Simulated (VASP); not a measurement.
These are PBE GGA, VASP's PBE PAW potentials (set 64) (plane waves; VASP 6.6.1) values and carry that method's errors.

VASP ran on this input.

**KPOINTS**
```
K-points
0
Gamma
12 12 1
```

File POSCAR:
```
ZrSe2 monolayer
1.0
  3.7997010113   0.0000000000   0.0000000000
 -1.8998505057   3.2906377648   0.0000000000
  0.0000000000   0.0000000000  21.0799038256
Se Zr
2 1
Cartesian
  1.8998524055   1.0968781581   8.9540748932
 -0.0000018999   2.1937596067  12.1258289324
  0.0000000000   0.0000000000  10.5399519128
```

**INCAR**
```
SYSTEM = ZrSe2 monolayer
PREC = Normal
ENCUT = 400
EDIFF = 1E-6
NELM = 100
ALGO = Normal
LREAL = .FALSE.
LASPH = .TRUE.
ISMEAR = 0
SIGMA = 0.05
GGA = PE
LMAXMIX = 4
LWAVE = .TRUE.
LCHARG = .FALSE.
NELMIN = 4
LVHAR = .TRUE.
LORBIT = 11
```

POTCAR, in this order: Se Zr_sv (PBE.64 set). Program: vasp_std. Read from the step before: WAVECAR.

Problem. What will the output report for the number of irreducible k-points (NKPTS), largest plane-wave count, number of space-group operations, FFT grid (NGX, NGY, NGZ)?

Solution. 
```json
{
  "number of irreducible k-points (NKPTS)": "19",
  "largest_plane_wave_count": "4816",
  "number_of_space_group_operations": "12",
  "FFT grid (NGX, NGY, NGZ)": "20 × 20 × 108"
}
```

The cell is a sheet with vacuum, built from ZrSe2 (1T layered).
